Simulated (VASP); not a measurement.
These are PBE GGA, VASP's PBE PAW potentials (set 64) (plane waves; VASP 6.6.1) values and carry that method's errors.

Input for VASP

### INCAR
```
# general
SYSTEM =Tb
PREC   =Accurate
ENCUT  =300
LREAL  =.False.
LASPH  =.True.

# electronic loop
EDIFF  =1E-6
NELM   =100
ALGO   =Normal
LMAXMIX=6

# smearing
ISMEAR =0
SIGMA  =0.2

# functional
GGA    =PE

# spin
ISPIN  =2

# ions
ISIF   =2

# output
LWAVE  =.False.
LCHARG =.False.
LORBIT =11
```

**KPOINTS**
```
kpoints
0
gamma
  1 1 1
0.5 0.5 0.5
```

**POSCAR**
```
Tb
1
    3.6727820000     0.0000000000     0.0000000000
   -1.8363910000     3.1807230000     0.0000000000
    0.0000000000     0.0000000000    17.8242830000
Tb
6
Direct
  0.6666670000   0.3333330000   0.9172400000
  0.3333330000   0.6666670000   0.0827600000
  0.3333330000   0.6666670000   0.4172400000
  0.6666670000   0.3333330000   0.5827600000
  0.0000000000   0.0000000000   0.2500000000
  0.0000000000   0.0000000000   0.7500000000
```

POTCAR, in this order: Tb (PBE.64 set). Program: vasp_std. The INCAR's line for the spin-polarised start is left out here.

Output of the run:

### OUTCAR
```
 ion  position               nearest neighbor table
   1  0.667  0.333  0.917-
   2  0.333  0.667  0.083-
   3  0.333  0.667  0.417-
   4  0.667  0.333  0.583-
   5  0.000  0.000  0.250-
   6  0.000  0.000  0.750-
  LATTYP: Found a hexagonal cell.
 ALAT       =     3.6727820000
 C/A-ratio  =     4.8530740458
 Subroutine PRICEL returns:
 Original cell was already a primitive cell.
 Subroutine GETGRP returns: Found 24 space group operations
The static configuration has the point symmetry D_3d.
 The point group associated with its full space group is D_6h.
The dynamic configuration has the point symmetry D_3d.
The overall configuration has the point symmetry D_3d.
 Subroutine INISYM returns: Found 24 space group operations
 Subroutine IBZKPT returns following result:
 Found      1 irreducible k-points:

 Following reciprocal coordinates:
            Coordinates               Weight
  0.500000  0.500000  0.500000      3.000000
   k-points           NKPTS =      1   k-points in BZ     NKDIM =      1   number of bands    NBANDS=     86
   number of dos      NEDOS =    301   number of ions     NIONS =      6
   total plane-waves  NPLWV =  62208
   dimension x,y,z NGX =    24 NGY =   24 NGZ =  108
   dimension x,y,z NGXF=    48 NGYF=   48 NGZF=  216
   ions per type =               6
   PREC   = accura    normal or accurate (medium, high low for compatibility)
   ISTART =      0    job   : 0-new  1-cont  2-samecut
   ICHARG =      2    charge: 1-file 2-atom 10-const
   ISPIN  =      2    spin polarized calculation?
   LNONCOLLINEAR =      F non collinear calculations
   LSORBIT =      F    spin-orbit coupling
   INIWAV =      1    electr: 0-lowe 1-rand  2-diag
   ENCUT  =  300.0 eV  22.05 Ry    4.70 a.u.   5.19  5.19 25.17*2*pi/ulx,y,z
   NELM   =    100;   NELMIN=  2; NELMDL= -5     # of ELM steps
   EDIFF  = 0.1E-05   stopping-criterion for ELM
...
```

File OSZICAR:
```
...
DAV:  12    -0.751860054389E+02   -0.50416E+01   -0.10414E+01   608   0.149E+01    0.169E+02
DAV:  13    -0.761023852520E+02   -0.91638E+00   -0.35021E+01   456   0.348E+01    0.159E+02
DAV:  14    -0.750576448613E+02    0.10447E+01   -0.11574E+01   568   0.253E+01    0.150E+02
DAV:  15    -0.652960167404E+02    0.97616E+01   -0.11913E+01   548   0.201E+01    0.984E+01
DAV:  16    -0.637760448203E+02    0.15200E+01   -0.26198E+00   568   0.663E+00    0.869E+01
DAV:  17    -0.601181525299E+02    0.36579E+01   -0.13104E+00   496   0.781E+00    0.576E+01
DAV:  18    -0.589098865489E+02    0.12083E+01   -0.83841E-01   554   0.174E+01    0.649E+01
DAV:  19    -0.586940649357E+02    0.21582E+00   -0.42928E-01   530   0.221E+00    0.629E+01
DAV:  20    -0.584694259001E+02    0.22464E+00   -0.29152E-02   586   0.650E-01    0.609E+01
DAV:  21    -0.582667092987E+02    0.20272E+00   -0.23919E-02   616   0.559E-01    0.590E+01
DAV:  22    -0.581573966799E+02    0.10931E+00   -0.24955E-02   538   0.957E-01    0.573E+01
DAV:  23    -0.577168898342E+02    0.44051E+00   -0.48684E-01   458   0.358E+00    0.503E+01
DAV:  24    -0.569138861860E+02    0.80300E+00   -0.44744E-01   464   0.449E+00    0.286E+01
DAV:  25    -0.572846317321E+02   -0.37075E+00   -0.64735E-01   490   0.504E+00    0.481E+01
DAV:  26    -0.565942802320E+02    0.69035E+00   -0.54923E-01   464   0.426E+00    0.335E+01
DAV:  27    -0.566704937283E+02   -0.76213E-01   -0.39182E-01   514   0.211E+00    0.315E+01
DAV:  28    -0.565977203959E+02    0.72773E-01   -0.60868E-02   524   0.109E+00    0.321E+01
DAV:  29    -0.565605479961E+02    0.37172E-01   -0.81292E-03   576   0.391E-01    0.321E+01
DAV:  30    -0.565320165420E+02    0.28531E-01   -0.17186E-03   554   0.188E-01    0.319E+01
DAV:  31    -0.565302100198E+02    0.18065E-02   -0.66258E-04   524   0.125E-01    0.321E+01
DAV:  32    -0.565581243706E+02   -0.27914E-01   -0.14195E-03   456   0.241E-01    0.329E+01
DAV:  33    -0.568232609116E+02   -0.26514E+00   -0.12194E-01   456   0.105E+00    0.387E+01
DAV:  34    -0.568617550382E+02   -0.38494E-01   -0.13296E-02   532   0.102E+00    0.400E+01
DAV:  35    -0.564315594234E+02    0.43020E+00   -0.23483E-01   474   0.253E+00    0.272E+01
DAV:  36    -0.565886779733E+02   -0.15712E+00   -0.71687E-02   480   0.252E+00    0.249E+01
DAV:  37    -0.565868858547E+02    0.17921E-02   -0.33421E-02   512   0.264E+00    0.225E+01
DAV:  38    -0.564225123172E+02    0.16437E+00   -0.46337E-01   490   0.328E+00    0.132E+01
DAV:  39    -0.566053342967E+02   -0.18282E+00   -0.34509E-01   528   0.310E+00    0.178E+01
DAV:  40    -0.564213438376E+02    0.18399E+00   -0.51230E-02   504   0.138E+00    0.184E+01
DAV:  41    -0.564384853938E+02   -0.17142E-01   -0.14267E-02   584   0.900E-01    0.206E+01
DAV:  42    -0.563867722249E+02    0.51713E-01   -0.52795E-03   532   0.307E-01    0.212E+01
DAV:  43    -0.563760586655E+02    0.10714E-01   -0.12815E-03   552   0.279E-01    0.215E+01
DAV:  44    -0.563590029698E+02    0.17056E-01   -0.74012E-04   528   0.214E-01    0.212E+01
DAV:  45    -0.563856084988E+02   -0.26606E-01   -0.20476E-02   488   0.136E+00    0.193E+01
DAV:  46    -0.564517118331E+02   -0.66103E-01   -0.26440E-02   508   0.122E+00    0.194E+01
DAV:  47    -0.564557388878E+02   -0.40271E-02   -0.68841E-03   502   0.628E-01    0.199E+01
DAV:  48    -0.566668590716E+02   -0.21112E+00   -0.20285E-01   482   0.339E+00    0.252E+01
DAV:  49    -0.566314523871E+02    0.35407E-01   -0.56810E-02   538   0.157E+00    0.259E+01
DAV:  50    -0.564880081763E+02    0.14344E+00   -0.16660E-02   552   0.113E+00    0.243E+01
DAV:  51    -0.563186353946E+02    0.16937E+00   -0.20265E-01   496   0.177E+00    0.146E+01
DAV:  52    -0.563822950189E+02   -0.63660E-01   -0.63885E-02   506   0.212E+00    0.116E+01
DAV:  53    -0.564874061053E+02   -0.10511E+00   -0.36967E-02   464   0.981E-01    0.115E+01
DAV:  54    -0.564977357946E+02   -0.10330E-01   -0.95532E-03   540   0.671E-01    0.117E+01
DAV:  55    -0.564937630511E+02    0.39727E-02   -0.40836E-03   524   0.266E-01    0.119E+01
DAV:  56    -0.571607719498E+02   -0.66701E+00   -0.65242E-01   458   0.642E+00    0.336E+01
DAV:  57    -0.565700251328E+02    0.59075E+00   -0.16106E-01   532   0.331E+00    0.254E+01
DAV:  58    -0.564390495044E+02    0.13098E+00   -0.15258E-01   492   0.186E+00    0.198E+01
DAV:  59    -0.564938193271E+02   -0.54770E-01   -0.14999E-02   522   0.723E-01    0.195E+01
DAV:  60    -0.565174280947E+02   -0.23609E-01   -0.27177E-03   558   0.362E-01    0.191E+01
DAV:  61    -0.566273012653E+02   -0.10987E+00   -0.43322E-01   498   0.357E+00    0.232E+01
DAV:  62    -0.566531723190E+02   -0.25871E-01   -0.13718E-01   554   0.232E+00    0.234E+01
DAV:  63    -0.566004002585E+02    0.52772E-01   -0.62120E-02   472   0.197E+00    0.214E+01
DAV:  64    -0.565828719278E+02    0.17528E-01   -0.85960E-03   544   0.442E-01    0.214E+01
DAV:  65    -0.565568865513E+02    0.25985E-01   -0.11497E-03   564   0.164E-01    0.212E+01
DAV:  66    -0.564447779951E+02    0.11211E+00   -0.17980E-01   452   0.297E+00    0.223E+01
DAV:  67    -0.563334325059E+02    0.11135E+00   -0.10911E-01   540   0.187E+00    0.225E+01
DAV:  68    -0.562749492842E+02    0.58483E-01   -0.32507E-01   534   0.225E+00    0.166E+01
DAV:  69    -0.564576165650E+02   -0.18267E+00   -0.15976E-01   508   0.309E+00    0.180E+01
DAV:  70    -0.565804386350E+02   -0.12282E+00   -0.64991E-02   534   0.315E+00    0.175E+01
DAV:  71    -0.564404748579E+02    0.13996E+00   -0.38318E-01   500   0.873E+00    0.164E+01
DAV:  72    -0.564165866698E+02    0.23888E-01   -0.35123E-01   524   0.373E+00    0.119E+01
DAV:  73    -0.565207253046E+02   -0.10414E+00   -0.34077E-02   520   0.169E+00    0.123E+01
DAV:  74    -0.565173233079E+02    0.34020E-02   -0.20706E-02   522   0.152E+00    0.127E+01
DAV:  75    -0.564536594048E+02    0.63664E-01   -0.10761E-01   554   0.319E+00    0.147E+01
DAV:  76    -0.566868772756E+02   -0.23322E+00   -0.48553E-01   514   0.454E+00    0.225E+01
DAV:  77    -0.565826960975E+02    0.10418E+00   -0.29131E-01   562   0.290E+00    0.139E+01
DAV:  78    -0.565314234039E+02    0.51273E-01   -0.58517E-02   552   0.263E+00    0.108E+01
DAV:  79    -0.565122333482E+02    0.19190E-01   -0.14906E-02   560   0.149E+00    0.990E+00
DAV:  80    -0.564938719479E+02    0.18361E-01   -0.80066E-02   524   0.196E+00    0.954E+00
DAV:  81    -0.566195344011E+02   -0.12566E+00   -0.49967E-01   554   0.400E+00    0.167E+01
DAV:  82    -0.566024595457E+02    0.17075E-01   -0.99619E-02   496   0.182E+00    0.135E+01
DAV:  83    -0.565275185401E+02    0.74941E-01   -0.27677E-02   502   0.966E-01    0.121E+01
DAV:  84    -0.564851947532E+02    0.42324E-01   -0.28736E-02   576   0.110E+00    0.963E+00
DAV:  85    -0.564985165908E+02   -0.13322E-01   -0.91890E-02   502   0.136E+00    0.895E+00
DAV:  86    -0.566594317500E+02   -0.16092E+00   -0.76140E-02   524   0.215E+00    0.891E+00
DAV:  87    -0.566047132314E+02    0.54719E-01   -0.18548E-02   448   0.721E-01    0.905E+00
DAV:  88    -0.565615645039E+02    0.43149E-01   -0.43721E-03   516   0.300E-01    0.920E+00
DAV:  89    -0.565377200824E+02    0.23844E-01   -0.20001E-03   532   0.223E-01    0.943E+00
DAV:  90    -0.565250161960E+02    0.12704E-01   -0.59636E-04   600   0.104E-01    0.954E+00
DAV:  91    -0.564614994744E+02    0.63517E-01   -0.40130E-02   516   0.208E+00    0.962E+00
DAV:  92    -0.564753219146E+02   -0.13822E-01   -0.26778E-02   514   0.134E+00    0.919E+00
DAV:  93    -0.565829205695E+02   -0.10760E+00   -0.27784E-02   524   0.895E-01    0.104E+01
DAV:  94    -0.565940826634E+02   -0.11162E-01   -0.83290E-03   568   0.373E-01    0.109E+01
DAV:  95    -0.565836591730E+02    0.10423E-01   -0.15341E-03   564   0.167E-01    0.110E+01
DAV:  96    -0.565095476394E+02    0.74112E-01   -0.21648E-02   564   0.884E-01    0.891E+00
DAV:  97    -0.565657277031E+02   -0.56180E-01   -0.72555E-03   510   0.101E+00    0.859E+00
DAV:  98    -0.565828940053E+02   -0.17166E-01   -0.67146E-03   526   0.775E-01    0.807E+00
DAV:  99    -0.566038572510E+02   -0.20963E-01   -0.89736E-03   520   0.903E-01    0.749E+00
DAV: 100    -0.566065507467E+02   -0.26935E-02   -0.78012E-03   538   0.656E-01
   1 F= -.56606551E+02 E0= -.56116306E+02  d E =-.980490E+00  mag=    37.6253
```

### OUTCAR
```
------------------------ aborting loop EDIFF was not reached (unconverged)  ----------------------------
  FORCE on cell =-STRESS in cart. coord.  units (eV):
  Direction    XX          YY          ZZ          XY          YZ          ZX
  --------------------------------------------------------------------------------------
  Total      -22.7506445    -22.7506514    -13.2326497      0.0000000      0.0000000      0.0000000
  in kB     -175.0536688   -175.0537222   -101.8179452      0.0000000      0.0000000      0.0000000
  external PRESSURE =    -150.6417787 kB  Pullay stress =       0.0000000 kB
  volume of cell :      208.23
      direct lattice vectors                 reciprocal lattice vectors
     3.672782000  0.000000000  0.000000000     0.272273171  0.157196964  0.000000000
    -1.836391000  3.180723000  0.000000000     0.000000000  0.314393929  0.000000000
     0.000000000  0.000000000 17.824283000     0.000000000  0.000000000  0.056103238
 POSITION                                       TOTAL-FORCE (eV/Angst)
 -----------------------------------------------------------------------------------
      1.83639      1.06024     16.34915         0.000000     -0.000000      0.011533
     -0.00000      2.12048      1.47514        -0.000000     -0.000000     -0.011533
     -0.00000      2.12048      7.43700         0.000000     -0.000000      0.011533
      1.83639      1.06024     10.38728        -0.000000     -0.000000     -0.011533
      0.00000      0.00000      4.45607         0.000000      0.000000      0.000000
      0.00000      0.00000     13.36821         0.000000     -0.000000      0.000000
 -----------------------------------------------------------------------------------
    total drift:                                0.000000     -0.000000      0.000000
  FREE ENERGIE OF THE ION-ELECTRON SYSTEM (eV)
  ---------------------------------------------------
  free  energy   TOTEN  =       -56.6065507467 eV

  energy  without entropy=      -55.6260608896  energy(sigma->0) =      -56.11630582

 total charge

# of ion       s       p       d       f       tot
--------------------------------------------------
    1        2.049   5.514   0.615   8.132  16.310
    2        2.049   5.514   0.615   8.132  16.310
    3        2.049   5.514   0.615   8.132  16.310
    4        2.049   5.514   0.615   8.132  16.310
    5        2.049   5.521   0.614   8.096  16.280
    6        2.049   5.521   0.614   8.096  16.280
--------------------------------------------------
tot         12.295  33.098   3.687  48.721  97.801

 magnetization (x)

# of ion       s       p       d       f       tot
--------------------------------------------------
    1       -0.001  -0.036   0.168   5.689   5.820
    2       -0.001  -0.036   0.168   5.689   5.820
    3       -0.001  -0.036   0.168   5.689   5.820
    4       -0.001  -0.036   0.168   5.689   5.820
    5       -0.001  -0.027   0.198   5.724   5.894
    6       -0.001  -0.027   0.198   5.724   5.894
--------------------------------------------------
tot         -0.006  -0.200   1.069  34.204  35.067
```
(Selected blocks of OUTCAR.)

stdout:
```
...
DAV:  81    -0.566195344011E+02   -0.12566E+00   -0.49967E-01   554   0.400E+00    0.167E+01
DAV:  82    -0.566024595457E+02    0.17075E-01   -0.99619E-02   496   0.182E+00    0.135E+01
DAV:  83    -0.565275185401E+02    0.74941E-01   -0.27677E-02   502   0.966E-01    0.121E+01
DAV:  84    -0.564851947532E+02    0.42324E-01   -0.28736E-02   576   0.110E+00    0.963E+00
DAV:  85    -0.564985165908E+02   -0.13322E-01   -0.91890E-02   502   0.136E+00    0.895E+00
DAV:  86    -0.566594317500E+02   -0.16092E+00   -0.76140E-02   524   0.215E+00    0.891E+00
DAV:  87    -0.566047132314E+02    0.54719E-01   -0.18548E-02   448   0.721E-01    0.905E+00
DAV:  88    -0.565615645039E+02    0.43149E-01   -0.43721E-03   516   0.300E-01    0.920E+00
DAV:  89    -0.565377200824E+02    0.23844E-01   -0.20001E-03   532   0.223E-01    0.943E+00
DAV:  90    -0.565250161960E+02    0.12704E-01   -0.59636E-04   600   0.104E-01    0.954E+00
DAV:  91    -0.564614994744E+02    0.63517E-01   -0.40130E-02   516   0.208E+00    0.962E+00
DAV:  92    -0.564753219146E+02   -0.13822E-01   -0.26778E-02   514   0.134E+00    0.919E+00
DAV:  93    -0.565829205695E+02   -0.10760E+00   -0.27784E-02   524   0.895E-01    0.104E+01
DAV:  94    -0.565940826634E+02   -0.11162E-01   -0.83290E-03   568   0.373E-01    0.109E+01
DAV:  95    -0.565836591730E+02    0.10423E-01   -0.15341E-03   564   0.167E-01    0.110E+01
DAV:  96    -0.565095476394E+02    0.74112E-01   -0.21648E-02   564   0.884E-01    0.891E+00
DAV:  97    -0.565657277031E+02   -0.56180E-01   -0.72555E-03   510   0.101E+00    0.859E+00
DAV:  98    -0.565828940053E+02   -0.17166E-01   -0.67146E-03   526   0.775E-01    0.807E+00
DAV:  99    -0.566038572510E+02   -0.20963E-01   -0.89736E-03   520   0.903E-01    0.749E+00
DAV: 100    -0.566065507467E+02   -0.26935E-02   -0.78012E-03   538   0.656E-01

 -----------------------------------------------------------------------------
|                                                                             |
|           W    W    AA    RRRRR   N    N  II  N    N   GGGG   !!!           |
|           W    W   A  A   R    R  NN   N  II  NN   N  G    G  !!!           |
|           W    W  A    A  R    R  N N  N  II  N N  N  G       !!!           |
|           W WW W  AAAAAA  RRRRR   N  N N  II  N  N N  G  GGG   !            |
|           WW  WW  A    A  R   R   N   NN  II  N   NN  G    G                |
|           W    W  A    A  R    R  N    N  II  N    N   GGGG   !!!           |
|                                                                             |
|     The electronic self-consistency was not achieved in the given           |
|     number of steps (NELM). The forces and other quantities evaluated       |
|     might not be reliable so examine the results carefully. If you find     |
|     spurious results, we suggest increasing NELM, if you were close to      |
|     convergence or switching to a different ALGO or adjusting the           |
|     density mixing parameters otherwise.                                    |
|                                                                             |
 -----------------------------------------------------------------------------

   1 F= -.56606551E+02 E0= -.56116306E+02  d E =-.980490E+00  mag=    37.6253
```

The run did not converge; its last values are not results.

At this cut-off the stress carries a Pulay error, which pulls relaxed volumes low. The run has a spin-polarised start.

The structure comes from a computed database's Tb entry; how it stands against other phases isn't given here. The cell was not relaxed at this level. The k-mesh is coarse (spacing up to 1.98 per Å, 2π included), so the numbers may not be converged in it. The run is one of a series of settings (KPOINTS 1×1×1 Γ-centred mesh shifted by (0.5, 0.5, 0.5) against the base run), some of them coarse on purpose.
